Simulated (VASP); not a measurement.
Input:

```
CELL_PARAMETERS angstrom
      4.68985     0.00000     0.00000
     -2.34493     4.06153     0.00000
      0.00000     0.00000     3.33645
ATOMIC_POSITIONS crystal
  Ce 0.00000 0.00000 0.00000
  In 0.33333 0.66667 0.50000
  Cu 0.66667 0.33333 0.50000
```

Method: PBEsol GGA, VASP's PBE PAW potentials (set 64) (plane waves; VASP). Settings: 400 eV cut-off, 9×9×10 Γ-centred mesh, tetrahedra with Blöchl corrections, potentials Ce In_d Cu.

The run has a spin-polarised start.  Unless said otherwise, spin-orbit coupling is left out, though it shifts the bands of the heavy elements here.

Problem. Predict the cell moment, energy per atom (σ→0), band gap (on the k-mesh) with the smallest direct gap where there is one.

Solution. 
```yaml
band gap (on the k-mesh): none (metal, semimetal or under 0.01 eV)
cell_moment: 0.70 μB
energy per atom (σ→0): -4844 meV/atom
```

Problem. Give the moment on each site (PAW-sphere projection).

Solution. 
| site | moment (μB) |
|---|---|
| Ce1 | 0.56 |
| In2 | -0.01 |
| Cu3 | 0.01 |

The absolute energy has meaning only against runs of the same code, potentials and settings.

The structure comes from a computed database's CeInCu entry (P-6m2); how it stands against other phases isn't given here. It was relaxed first, which changed the volume by -8 %.
